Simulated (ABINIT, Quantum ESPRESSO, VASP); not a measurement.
# One structure in several programs: K (Im-3m, 1 atom in the cell)

Self-consistent single point.

```xyz
1
Lattice="-2.6400 2.6400 2.6400 2.6400 -2.6400 2.6400 2.6400 2.6400 -2.6400" Properties=species:S:1:pos:R:3 pbc="T T T"
K      0.0000     0.0000     0.0000
```

Shared settings, as Quantum ESPRESSO writes them: occupations = smearing; smearing = gauss; degauss = 0.0099958 Ry; K_POINTS = automatic 9 9 9 0 0 0. Potentials and cutoffs stand in the table.

```json
[
 {"code": "Quantum ESPRESSO", "model": "LDA (PZ), GBRV 1.5 ultrasoft (LDA) pseudopotentials", "pressure (GPa)": "-1.04", "cutoff": "40 Ry"},
 {"code": "ABINIT", "model": "LDA (PW92), PAW (JTH v2.0 LDA PAW)", "pressure (GPa)": "-0.49", "cutoff": "571 eV"},
 {"code": "VASP", "model": "LDA (PZ), VASP's LDA PAW potentials (set 64)", "pressure (GPa)": "-0.61", "cutoff": "300 eV"}
]
```

The spread over the programs that give each value: pressure within about 0.6 GPa.

The same LDA comes in different parametrisations, which differ slightly. That doesn't explain Quantum ESPRESSO's clearly more negative pressure, since VASP uses the same PZ form. Its pseudopotential or its cutoff is the likelier cause, and these rows can't tell the two apart. So the spread is no measure of how far the programs themselves disagree.

VASP's run is marked for a possible Pulay error in its stress at this cutoff; no cutoff test was made.

The starting cell has typed, rounded lattice constants, without a prior relaxation at this level.

Left out of this page: unnamed code, GPAW, CP2K, Elk, FLEUR and SIESTA (not drawn, or without a comparable value).
